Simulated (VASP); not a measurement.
# MoSeS in VASP: single point with PBEsol+D4

Aim: the single point of MoSeS with PBEsol+D4.

Everything below comes from runs of VASP 6.6.1. Logs are shortened: lines on timing, memory, paths and dates and some standing lists are left out, and cuts for length are marked.

## 1. The cell of the first run

The cell holds a sheet with vacuum, 3 atoms: a = 3.185 Å, b = 3.185 Å, c = 30.200 Å, α = 90.00°, β = 90.00°, γ = 120.00°.

## 2. Single point, PBEsol+D4

INCAR reads:

```
PREC = Accurate
ENCUT = 400
EDIFF = 1E-6
ISMEAR = 0
SIGMA = 0.03
LREAL = False
LASPH = True
NELM = 120
ALGO = Normal
ISIF = 2
LWAVE = False
LCHARG = False
LDIPOL = True
IDIPOL = 3
DIPOL = 0.5 0.5 0.284
GGA = PS
IVDW = 13
NBANDS = 20
GGA_COMPAT = False
NELMDL = -8
```

KPOINTS reads:

```
regular mesh
0
Gamma
  12 12 1
```

POSCAR reads:

```
MoSeS
1.0
    3.1854211024      0.0000000000      0.0000000000
   -1.5927105512      2.7586555964      0.0000000000
    0.0000000000      0.0000000000     30.1999999990
S Mo Se
1 1 1
Direct
    0.6666666667      0.3333333333      0.2314826009
    0.3333333333      0.6666666667      0.2820825807
    0.6666666667      0.3333333333      0.3384215734
```

Potentials or basis: VASP PAW PBE potentials, release 64 (S, Mo_sv, Se).

The run is started by

```sh
cat potpaw_PBE.64/S/POTCAR potpaw_PBE.64/Mo_sv/POTCAR potpaw_PBE.64/Se/POTCAR > POTCAR
mpirun -np 1 vasp_std > vasp.out
```

OUTCAR:

```text
PREC = Accurate
   ENCUT = 400
   EDIFF = 1E-6
   ISMEAR = 0
   LREAL = False
   LASPH = True
   NELM = 120
   ISIF = 2
   GGA = PS
   IVDW = 13
   NELMDL = -8

 ion  position               nearest neighbor table
   1  0.667  0.333  0.231-   2 2.39   2 2.39   2 2.39
   2  0.333  0.667  0.282-   1 2.39   1 2.39   1 2.39   3 2.51   3 2.51   3 2.51
   3  0.667  0.333  0.338-   2 2.51   2 2.51   2 2.51

  LATTYP: Found a hexagonal cell.
 ALAT       =     3.1854211024
 C/A-ratio  =     9.4806931417

  Lattice vectors:

 A1 = (   3.1854211024,   0.0000000000,   0.0000000000)
 A2 = (  -1.5927105512,   2.7586555964,   0.0000000000)
 A3 = (   0.0000000000,   0.0000000000,  30.1999999990)

Analysis of symmetry for initial positions (statically):
=====================================================================
 Subroutine PRICEL returns:
 Original cell was already a primitive cell.

 Routine SETGRP: Setting up the symmetry group for a
 hexagonal supercell.

 Subroutine GETGRP returns: Found  6 space group operations
 (whereof  6 operations were pure point group operations)
 out of a pool of 24 trial point group operations.

The static configuration has the point symmetry C_3v.

Analysis of symmetry for dynamics (positions and initial velocities):
=====================================================================
 Subroutine PRICEL returns:
 Original cell was already a primitive cell.

 Routine SETGRP: Setting up the symmetry group for a
 hexagonal supercell.

 Subroutine GETGRP returns: Found  6 space group operations
 (whereof  6 operations were pure point group operations)
 out of a pool of 24 trial point group operations.

The dynamic configuration has the point symmetry C_3v.

 Subroutine INISYM returns: Found  6 space group operations
 (whereof  6 operations are pure point group operations),
 and found     1 'primitive' translations

----------------------------------------------------------------------------------------

                                     Primitive cell

  volume of cell :     265.3819

  direct lattice vectors                    reciprocal lattice vectors
     3.185421102  0.000000000  0.000000000     0.313930236  0.181247707  0.000000000
    -1.592710551  2.758655596  0.000000000     0.000000000  0.362495413  0.000000000
     0.000000000  0.000000000 30.199999999     0.000000000  0.000000000  0.033112583

  length of vectors
     3.185421102  3.185421102 30.199999999     0.362495413  0.362495413  0.033112583

  position of ions in fractional coordinates (direct lattice)
     0.666666667  0.333333333  0.231482601
     0.333333333  0.666666667  0.282082581
     0.666666667  0.333333333  0.338421573

  ion indices of the primitive-cell ions
   primitive index   ion index
                 1           1
                 2           2
                 3           3

----------------------------------------------------------------------------------------

 KPOINTS: regular mesh

Automatic generation of k-mesh.
 Grid dimensions read from file:
 generate k-points for:   12   12    1

 Generating k-lattice:

  Cartesian coordinates                     Fractional coordinates (reciprocal lattice)
     0.026160853  0.015103976  0.000000000     0.083333333 -0.000000000  0.000000000
     0.000000000  0.030207951  0.000000000     0.000000000  0.083333333  0.000000000
     0.000000000  0.000000000  0.033112583     0.000000000  0.000000000  1.000000000

  Length of vectors
     0.030207951  0.030207951  0.033112583

  Shift w.r.t. Gamma in fractional coordinates (k-lattice)
     0.000000000  0.000000000  0.000000000

 Subroutine IBZKPT returns following result:
 ===========================================

 Found     19 irreducible k-points:

 Following reciprocal coordinates:
            Coordinates               Weight
  0.000000  0.000000  0.000000      1.000000
  0.083333 -0.000000  0.000000      6.000000
  0.166667 -0.000000  0.000000      6.000000
  0.250000  0.000000  0.000000      6.000000
  0.333333 -0.000000  0.000000      6.000000
  0.416667 -0.000000  0.000000      6.000000
[... 11 lines left out ...]
  0.333333  0.250000  0.000000     12.000000
  0.333333  0.333333  0.000000      2.000000
   k-points           NKPTS =     19   k-points in BZ     NKDIM =     19   number of bands    NBANDS=     20
   number of dos      NEDOS =    301   number of ions     NIONS =      3
   total plane-waves  NPLWV = 115200
   dimension x,y,z NGX =    24 NGY =   24 NGZ =  200
   dimension x,y,z NGXF=    48 NGYF=   48 NGZF=  400
   ions per type =               1   1   1
   NGX,Y,Z   is equivalent  to a cutoff of  12.53, 12.53, 11.01 a.u.
   NGXF,Y,Z  is equivalent  to a cutoff of  25.05, 25.05, 22.02 a.u.
 SYSTEM =  unknown system
   PREC   = accura    normal or accurate (medium, high low for compatibility)
   ISTART =      0    job   : 0-new  1-cont  2-samecut
   ICHARG =      2    charge: 1-file 2-atom 10-const
   ISPIN  =      1    spin polarized calculation?
   LNONCOLLINEAR =      F non collinear calculations
   LSORBIT =      F    spin-orbit coupling
   LASPH  =      T    aspherical Exc in radial PAW
   ENCUT  =  400.0 eV  29.40 Ry    5.42 a.u.   5.19  5.19 49.25*2*pi/ulx,y,z
   NELM   =    120;   NELMIN=  2; NELMDL= -8     # of ELM steps
   EDIFF  = 0.1E-05   stopping-criterion for ELM
   LREAL  =      F    real-space projection
   EDIFFG = 0.1E-04   stopping-criterion for IOM
   NSW    =      0    number of steps for IOM
   IBRION =     -1    ionic relax: 0-MD 1-quasi-New 2-CG
   NFREE  =      0    steps in history (QN), initial steepest desc. (CG)
   ISIF   =      2    stress and relaxation
   ISYM   =      2    0-nonsym 1-usesym 2-fastsym
   POTIM  = 0.5000    time-step for ionic-motion
   TEBEG  =    0.0;   TEEND  =   0.0 temperature during run
   PSTRESS=    0.0 pullay stress
   NELECT =      26.0000    total number of electrons
   NUPDOWN=      -1.0000    fix difference up-down
   EMIN   =  10.00;   EMAX   =-10.00  energy-range for DOS
   EFERMI =   0.00;   METHOD = LEGACY
   ISMEAR =     0;   SIGMA  =   0.03  broadening in eV -4-tet -1-fermi 0-gaus
   EFERMI_NEDOS =   21; number of points for ismear=-14 and -15
   IALGO  =     38    algorithm
   IMIX   =      4    mixing-type and parameters
     AMIX     =   0.40;   BMIX     =  1.00
     AMIX_MAG =   1.60;   BMIX_MAG =  1.00
  volume/ion in A,a.u.               =      88.46       596.96
  Fermi-wavevector in a.u.,A,eV,Ry     =   0.754702  1.426180  7.749541  0.569575
  Thomas-Fermi vector in A             =   1.852429
   LORBIT       =      0    0 simple, 1 ext, 2 COOP (PROOUT), +10 PAW based schemes
   GGA     = PS    functional components
   LHFCALC =     F    Hartree Fock is set to
   AEXX    =    0.0000 exact exchange contribution
   IVDW    =    13    specifies the selected vdW correction
   LEPSILON=     F    determine dielectric tensor
   LRPA    =     F    only Hartree local field effects (RPA)
 non-spin polarized calculation
 Gauss-broadening in eV      SIGMA  =   0.03
  energy-cutoff  :      400.00
  volume of cell :      265.38
 maximum number of plane-waves:      4859
 NGX is ok and might be reduce to    24
   NGX = 11   NGY = 11   NGZ = 99

 number of electron      26.0000000 magnetization

 dipolmoment           0.000000      0.000000     -0.034368 electrons x Angstroem

 Free energy of the ion-electron system (eV)
  ---------------------------------------------------
  ext. energy  EPLUGINS =         0.00000000
  ---------------------------------------------------
  free energy    TOTEN  =       -22.47686107 eV

  energy without entropy =      -22.47686107  energy(sigma->0) =      -22.47686107

 E-fermi :  -2.9074     XC(G=0):  -2.6536

 val. band max:       -3.0853015648   @ k =   0.3333   0.3333   0.0000
 cond. band min:      -1.3506286425   @ k =   0.1667   0.1667   0.0000
 fundamental gap:      1.7346729223
 Fermi energy:        -2.9074224159

 k-point     1 :       0.0000    0.0000    0.0000
  band No.  band energies     occupation
      1     -63.7281      2.00000
      2     -37.9600      2.00000
      3     -37.6966      2.00000
      4     -37.6966      2.00000
      5     -17.5186      2.00000
      6     -16.1415      2.00000
[... 12 lines left out ...]
     19       2.4117      0.00000
     20       2.5660      0.00000

 k-point     2 :       0.0833   -0.0000    0.0000
  band No.  band energies     occupation
      1     -63.7256      2.00000
      2     -37.9548      2.00000
      3     -37.7224      2.00000
      4     -37.7024      2.00000
      5     -17.4118      2.00000
      6     -16.0885      2.00000
[... 12 lines left out ...]
     19       2.5616      0.00000
     20       2.7225      0.00000

 k-point     3 :       0.1667   -0.0000    0.0000
  band No.  band energies     occupation
      1     -63.7187      2.00000
      2     -37.9404      2.00000
      3     -37.7925      2.00000
      4     -37.7184      2.00000
      5     -17.1060      2.00000
      6     -15.9372      2.00000
[... 12 lines left out ...]
     19       2.9759      0.00000
     20       3.1265      0.00000

 k-point     4 :       0.2500    0.0000    0.0000
  band No.  band energies     occupation
      1     -63.7092      2.00000
      2     -37.9209      2.00000
      3     -37.8871      2.00000
      4     -37.7402      2.00000
      5     -16.6468      2.00000
      6     -15.7134      2.00000
[... 12 lines left out ...]
     19       3.6420      0.00000
     20       3.7295      0.00000

 k-point     5 :       0.3333   -0.0000    0.0000
  band No.  band energies     occupation
      1     -63.6997      2.00000
      2     -37.9803      2.00000
      3     -37.9011      2.00000
      4     -37.7619      2.00000
      5     -16.1206      2.00000
      6     -15.4632      2.00000
[... 12 lines left out ...]
     19       4.3467      0.00000
     20       4.5566      0.00000

 k-point     6 :       0.4167   -0.0000    0.0000
  band No.  band energies     occupation
      1     -63.6927      2.00000
      2     -38.0475      2.00000
      3     -37.8867      2.00000
      4     -37.7778      2.00000
      5     -15.6745      2.00000
      6     -15.2535      2.00000
[... 12 lines left out ...]
     19       4.4020      0.00000
     20       4.6200      0.00000

 k-point     7 :       0.5000    0.0000    0.0000
  band No.  band energies     occupation
      1     -63.6902      2.00000
      2     -38.0719      2.00000
      3     -37.8814      2.00000
      4     -37.7835      2.00000
      5     -15.4961      2.00000
      6     -15.1657      2.00000
[... 12 lines left out ...]
     19       4.6114      0.00000
     20       4.8883      0.00000
[... 162 lines left out ...]
 k-point    15 :       0.3333    0.1667    0.0000
  band No.  band energies     occupation
      1     -63.6902      2.00000
      2     -38.0252      2.00000
      3     -37.8814      2.00000
      4     -37.8321      2.00000
      5     -15.5212      2.00000
      6     -15.1592      2.00000
[... 12 lines left out ...]
     19       5.0624      0.00000
     20       5.6199      0.00000

 k-point    16 :       0.4167    0.1667    0.0000
  band No.  band energies     occupation
      1     -63.6880      2.00000
      2     -38.0413      2.00000
      3     -37.8768      2.00000
      4     -37.8423      2.00000
      5     -15.3663      2.00000
      6     -15.0759      2.00000
[... 12 lines left out ...]
     19       5.5892      0.00000
     20       6.0889      0.00000

 k-point    17 :       0.2500    0.2500    0.0000
  band No.  band energies     occupation
      1     -63.6902      2.00000
      2     -38.0030      2.00000
      3     -37.8814      2.00000
      4     -37.8548      2.00000
      5     -15.5296      2.00000
      6     -15.1567      2.00000
[... 12 lines left out ...]
     19       5.0412      0.00000
     20       5.4198      0.00000

 k-point    18 :       0.3333    0.2500    0.0000
  band No.  band energies     occupation
      1     -63.6867      2.00000
      2     -38.0076      2.00000
      3     -37.8923      2.00000
      4     -37.8742      2.00000
      5     -15.2910      2.00000
      6     -15.0217      2.00000
[... 12 lines left out ...]
     19       4.8929      0.00000
     20       5.9990      0.00000

 k-point    19 :       0.3333    0.3333    0.0000
  band No.  band energies     occupation
      1     -63.6854      2.00000
      2     -37.9793      2.00000
      3     -37.9359      2.00000
      4     -37.8715      2.00000
      5     -15.2067      2.00000
      6     -14.9658      2.00000
[... 12 lines left out ...]
     19       4.0986      0.00000
     20       6.3755      0.00000

------------------------ aborting loop because EDIFF is reached ----------------------------------------

 vacuum level on the upper side and lower side of the slab       (xc-potential included)        -0.355         0.338

  DFT-D4 for vdW energy calculation

  Edisp (eV):   -0.54112

  FORCE on cell =-STRESS in cart. coord.  units (eV):
  Direction    XX          YY          ZZ          XY          YZ          ZX
  --------------------------------------------------------------------------------------
  -------------------------------------------------------------------------------------
  Total      -0.04058    -0.04058    -0.02721    -0.00000     0.00000     0.00000
  in kB      -0.24501    -0.24501    -0.16425    -0.00000     0.00000     0.00000
  external pressure =       -0.22 kB  Pullay stress =        0.00 kB

 VOLUME and BASIS-vectors are now :
 -----------------------------------------------------------------------------
  energy-cutoff  :      400.00
  volume of cell :      265.38
      direct lattice vectors                 reciprocal lattice vectors
     3.185421102  0.000000000  0.000000000     0.313930236  0.181247707  0.000000000
    -1.592710551  2.758655596  0.000000000     0.000000000  0.362495413  0.000000000
     0.000000000  0.000000000 30.199999999     0.000000000  0.000000000  0.033112583

 POSITION                                       TOTAL-FORCE (eV/Angst)
 -----------------------------------------------------------------------------------
      1.59271      0.91955      6.99077        -0.000000      0.000000     -0.001440
     -0.00000      1.83910      8.51889         0.000000     -0.000000     -0.043359
      1.59271      0.91955     10.22033         0.000000     -0.000000      0.044799
 -----------------------------------------------------------------------------------
    total drift:                                0.000000     -0.000000      0.000376

  FREE ENERGIE OF THE ION-ELECTRON SYSTEM (eV)
  ---------------------------------------------------
  free  energy   TOTEN  =       -23.0179805656 eV

  energy  without entropy=      -23.0179805656  energy(sigma->0) =      -23.01798057

 vacuum level on the upper side and lower side of the slab         2.202         2.910
```

It took 2 min on 1 thread of Intel Xeon (Emerald Rapids), shared host; peak memory 0.34 GiB.

What came out:

| Quantity | Value |
| --- | --- |
| Free energy | -23.0180 eV |
| Largest force | 0.045 eV/Å |
| Band gap on the k mesh | 1.73 eV (least direct gap 1.76 eV) |
| Dispersion energy per atom | -0.180 eV |

Forces in eV/Å, atoms in the order of the input:
```
S    0.000  0.000 -0.001
Mo   0.000  0.000 -0.043
Se   0.000  0.000  0.045
```

Levels at points of the mesh, in eV from the valence-band top:
```csv
k point,band 9,band 10,band 11,band 12,band 13,band 14,band 15,band 16,band 17,band 18
"(0.00, 0.00, 0.00)",-2.44,-2.05,-1.12,-1.12,-0.14,3.00,3.00,3.38,3.38,4.85
"(0.50, 0.00, 0.00)",-4.02,-3.00,-1.98,-0.67,-0.62,2.30,2.69,3.82,4.40,5.92
```

Caveat: the PAW data sets were made with another functional, which shifts forces and pressure a little.
